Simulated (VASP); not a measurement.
# AlAs (space group F-43m): computed properties

Calculation: SCAN meta-GGA, VASP's PBE PAW potentials (set 64) (plane waves; VASP 6.6.1).

For AlAs, the space group comes out as F-43m (216) and the cell is a = b = c = 5.671 Å, α = β = γ = 90.00°. The volume per atom is 22.80 Å³/atom, the band gap (over mesh and band path) comes out as 1.75 eV and the smallest direct gap (over mesh and band path) is 2.54 eV. The band-edge character without spin-orbit coupling is indirect, Γ to X and the band gap with spin-orbit coupling comes out as 1.65 eV. The density is 3.71 g/cm³ and the mean ε∞ (independent particles) comes out as 8.54.

```cif
data_AlAs
_chemical_formula_sum 'Al1 As1'
_space_group_name_H-M_alt 'P 1'
_space_group_IT_number 1
_cell_length_a 4.01008
_cell_length_b 4.01008
_cell_length_c 4.01008
_cell_angle_alpha 60.000
_cell_angle_beta 60.000
_cell_angle_gamma 60.000
loop_
_space_group_symop_operation_xyz
  'x, y, z'
loop_
_atom_site_label
_atom_site_type_symbol
_atom_site_fract_x
_atom_site_fract_y
_atom_site_fract_z
_atom_site_occupancy
Al1 Al 0.00000 0.00000 0.00000 1
As1 As 0.25000 0.25000 0.25000 1
```

The structure comes from a measured AlAs entry (F-43m) of the Crystallography Open Database, whose conditions weren't checked. It was relaxed first. Symmetry was kept, so distortions that lower it aren't found.
